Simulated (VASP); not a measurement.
Input:

```xyz
1
Lattice="-1.4181 1.4181 1.4181 1.4181 -1.4181 1.4181 1.4181 1.4181 -1.4181" Properties=species:S:1:pos:R:3 pbc="T T T"
Li     0.0000     0.0000     0.0000
```

These are PBEsol GGA, VASP's PBE PAW potentials (set 64) (plane waves; VASP 6.6.1) values and carry that method's errors. Numerical set-up: 620 eV cut-off, 18×18×18 Γ-centred mesh, first-order Methfessel-Paxton smearing of 0.10 eV, potentials Li_sv.

Energy and stress use the plane-wave basis of the starting cell.

**Question.** The ions, cell shape and volume at an external pressure of 30.0 GPa are relaxed. Which structure does the run end with?

**Answer.** 
```xyz
1
Lattice="-1.3618 1.3618 1.3618 1.3618 -1.3618 1.3618 1.3618 1.3618 -1.3618" Properties=species:S:1:pos:R:3 pbc="T T T"
Li     0.0000     0.0000     0.0000
```
Space group Im-3m (229), at a tolerance of 0.03 Å.

**Question.** How do energy and volume change from the first to the last step?

**Answer.** The energy (σ→0) changes by +201.0 meV/atom and the volume by -11.4 %, in 3 ionic steps.

The compound is Li in the bcc structure. This run relaxes it under an external pressure of 30 GPa, where real lithium is fcc; bcc is held here by symmetry and isn't the stable phase. Symmetry was kept, so distortions that lower it aren't found.
